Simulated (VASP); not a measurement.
OSZICAR of a VASP run on Al₃₆CN₃₅:

### OSZICAR
```
       N       E                     dE             d eps       ncg     rms          rms(c)
DAV:   1    -0.626780543363E+03   -0.62678E+03   -0.18183E+01   440   0.856E+00    0.506E+01
DAV:   2    -0.627043961850E+03   -0.26342E+00   -0.55793E-01   412   0.184E+00    0.335E+01
DAV:   3    -0.626947821395E+03    0.96140E-01   -0.35778E-01   396   0.130E+00    0.211E+01
DAV:   4    -0.626951624255E+03   -0.38029E-02   -0.12762E-01   400   0.534E-01    0.126E+01
DAV:   5    -0.626936968443E+03    0.14656E-01   -0.46816E-02   424   0.440E-01    0.744E+00
DAV:   6    -0.626939499530E+03   -0.25311E-02   -0.39443E-02   400   0.308E-01    0.431E+00
DAV:   7    -0.626937924788E+03    0.15747E-02   -0.65707E-03   412   0.167E-01    0.252E+00
DAV:   8    -0.626938254926E+03   -0.33014E-03   -0.97229E-03   408   0.128E-01    0.143E+00
DAV:   9    -0.626938198732E+03    0.56194E-04   -0.27766E-03   396   0.804E-02    0.838E-01
DAV:  10    -0.626938067537E+03    0.13119E-03   -0.32195E-03   396   0.715E-02    0.494E-01
DAV:  11    -0.626937982668E+03    0.84869E-04   -0.13278E-03   404   0.525E-02    0.297E-01
DAV:  12    -0.626937757309E+03    0.22536E-03   -0.93086E-04   408   0.501E-02    0.182E-01
DAV:  13    -0.626937644776E+03    0.11253E-03   -0.29099E-04   404   0.316E-02    0.110E-01
DAV:  14    -0.626937550304E+03    0.94471E-04   -0.13553E-04   364   0.210E-02    0.584E-02
DAV:  15    -0.626937567021E+03   -0.16717E-04   -0.25171E-04   336   0.124E-02    0.301E-02
DAV:  16    -0.626937644817E+03   -0.77796E-04   -0.47540E-04   308   0.133E-02    0.429E-02
DAV:  17    -0.626937765643E+03   -0.12083E-03   -0.77012E-04   376   0.206E-02    0.693E-02
DAV:  18    -0.626937881333E+03   -0.11569E-03   -0.96561E-04   396   0.276E-02    0.903E-02
DAV:  19    -0.626937958193E+03   -0.76860E-04   -0.10218E-03   396   0.321E-02    0.103E-01
DAV:  20    -0.626937977503E+03   -0.19310E-04   -0.92118E-04   408   0.338E-02    0.107E-01
DAV:  21    -0.626937940392E+03    0.37112E-04   -0.70968E-04   404   0.326E-02    0.102E-01
DAV:  22    -0.626937864329E+03    0.76063E-04   -0.45286E-04   380   0.297E-02    0.900E-02
DAV:  23    -0.626937776038E+03    0.88291E-04   -0.22363E-04   384   0.250E-02    0.718E-02
DAV:  24    -0.626937702335E+03    0.73703E-04   -0.72312E-05   356   0.185E-02    0.493E-02
DAV:  25    -0.626937662628E+03    0.39707E-04   -0.32616E-05   312   0.119E-02    0.249E-02
DAV:  26    -0.626937665297E+03   -0.26690E-05   -0.99517E-05   244   0.688E-03
   1 F= -.62693767E+03 E0= -.62693767E+03  d E =-.556623E-13
```

Problem. Which electronic solver shows in the log?

Solution. It is blocked Davidson (ALGO = Normal, or the opening steps of other solvers). The INCAR had ALGO = Normal.

Problem. Can the final energy be trusted as converged?

Solution. The calculation finished and met its thresholds. It stopped with EDIFF = 1E-5, NELM = 50 (HSE06 screened hybrid, plane waves, VASP's PBE PAW potentials (set 64)).  The cell is charged, with a uniform compensating background. The supercell is sampled at Γ alone, which is coarse: total energies, pressure and levels can be off, energies of defects by several tenths of an eV.

The cell is a supercell with a defect, built from AlN (wurtzite): C_N, charge +1. The cell's shape comes from a PBE relaxation. The run is not spin-polarised, so no state with unpaired spins was tried.
